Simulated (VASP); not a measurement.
Calculation: TPSS meta-GGA, VASP's PBE PAW potentials (set 64) (plane waves; VASP).

VASP input:

**POSCAR**
```
TaC
1.0
  0.0000000000   2.2362414333   2.2362414333
  2.2362414333   0.0000000000   2.2362414333
  2.2362414333   2.2362414333   0.0000000000
Ta C
1 1
Cart
  0.0000000000   0.0000000000   0.0000000000
  2.2362414333   2.2362414333   2.2362414333
```

**INCAR**
```
LASPH = .True.   ! aspherical one-centre terms
SYSTEM = TaC
ALGO = Normal   ! blocked Davidson
ISIF = 2   ! forces and stress, cell fixed
LMAXMIX = 6   ! l cut-off of mixed one-centre charges
LCHARG = .False.
LMIXTAU = .True.
LWAVE = .False.
METAGGA = TPSS
ENCUT = 520   ! plane-wave cut-off (eV)
PREC = Accurate
EDIFF = 1E-7
ISMEAR = 1   ! Methfessel-Paxton
NELM = 100
SIGMA = 0.1
LREAL = .False.   ! projection in real space or not
```

**KPOINTS**
```
Regular mesh
0
G
14 14 14
0 0 0
```

POTCAR, in this order: Ta_pv C (PBE.64 set). Program: vasp_std.

Output of the run:

### OSZICAR
```
       N       E                     dE             d eps       ncg     rms          rms(c)
DAV:   1     0.134151977089E+03    0.13415E+03   -0.10233E+04  2442   0.182E+03
DAV:   2    -0.213628147104E+01   -0.13629E+03   -0.12966E+03  2755   0.484E+02
DAV:   3    -0.122354950836E+02   -0.10099E+02   -0.94845E+01  3993   0.118E+02
DAV:   4    -0.125627465576E+02   -0.32725E+00   -0.30672E+00  3658   0.188E+01
DAV:   5    -0.125775363930E+02   -0.14790E-01   -0.14493E-01  3976   0.310E+00    0.226E+01
DAV:   6    -0.250667780208E+02   -0.12489E+02   -0.34480E+01  2443   0.687E+01    0.132E+01
DAV:   7    -0.248777980927E+02    0.18898E+00   -0.16514E+00  2678   0.135E+01    0.609E+00
DAV:   8    -0.251930223069E+02   -0.31522E+00   -0.26119E-01  2490   0.609E+00    0.149E+00
DAV:   9    -0.252570502713E+02   -0.64028E-01   -0.19314E-01  2442   0.436E+00    0.399E-01
DAV:  10    -0.252860660715E+02   -0.29016E-01   -0.20088E-02  2363   0.214E+00    0.283E-01
DAV:  11    -0.252985050023E+02   -0.12439E-01   -0.74646E-03  2521   0.814E-01    0.173E-01
DAV:  12    -0.252992661548E+02   -0.76115E-03   -0.93173E-04  2483   0.402E-01    0.579E-02
DAV:  13    -0.252992119351E+02    0.54220E-04   -0.10980E-04  2615   0.130E-01    0.118E-02
DAV:  14    -0.252993318074E+02   -0.11987E-03   -0.46360E-05  2393   0.824E-02    0.576E-03
DAV:  15    -0.252993323773E+02   -0.56986E-06   -0.46635E-06  2432   0.289E-02    0.140E-03
DAV:  16    -0.252993344738E+02   -0.20965E-05   -0.61193E-07  2671   0.983E-03    0.606E-04
DAV:  17    -0.252993339045E+02    0.56931E-06   -0.51136E-08  1241   0.366E-03    0.385E-04
DAV:  18    -0.252993340834E+02   -0.17890E-06   -0.20955E-08  1210   0.152E-03    0.223E-04
DAV:  19    -0.252993340726E+02    0.10807E-07   -0.25936E-09  1195   0.500E-04
   1 F= -.25299334E+02 E0= -.25299205E+02  d E =-.387951E-03
```

### OUTCAR
```
------------------------ aborting loop because EDIFF is reached ----------------------------------------
  FORCE on cell =-STRESS in cart. coord.  units (eV):
  Direction    XX          YY          ZZ          XY          YZ          ZX
  --------------------------------------------------------------------------------------
  Total        0.0051735      0.0051735      0.0051735      0.0000000      0.0000000      0.0000000
  in kB        0.3706017      0.3706017      0.3706017      0.0000000      0.0000000      0.0000000
  external PRESSURE =       0.3706017 kB  Pullay stress =       0.0000000 kB
  volume of cell :       22.37
      direct lattice vectors                 reciprocal lattice vectors
     0.000000000  2.236241433  2.236241433    -0.223589454  0.223589454  0.223589454
     2.236241433  0.000000000  2.236241433     0.223589454 -0.223589454  0.223589454
     2.236241433  2.236241433  0.000000000     0.223589454  0.223589454 -0.223589454
 POSITION                                       TOTAL-FORCE (eV/Angst)
 -----------------------------------------------------------------------------------
      0.00000      0.00000      0.00000         0.000000     -0.000000      0.000000
      2.23624      2.23624      2.23624         0.000000      0.000000      0.000000
 -----------------------------------------------------------------------------------
    total drift:                                0.000000     -0.000000     -0.000000
  FREE ENERGIE OF THE ION-ELECTRON SYSTEM (eV)
  ---------------------------------------------------
  free  energy   TOTEN  =       -25.2993340726 eV

  energy  without entropy=      -25.2989461214  energy(sigma->0) =      -25.29920476
```
(Selected blocks of OUTCAR.)

The compound is TaC in the rock salt structure. It was relaxed first. The electron count is odd and the run is not spin-polarised, which forces a metal.
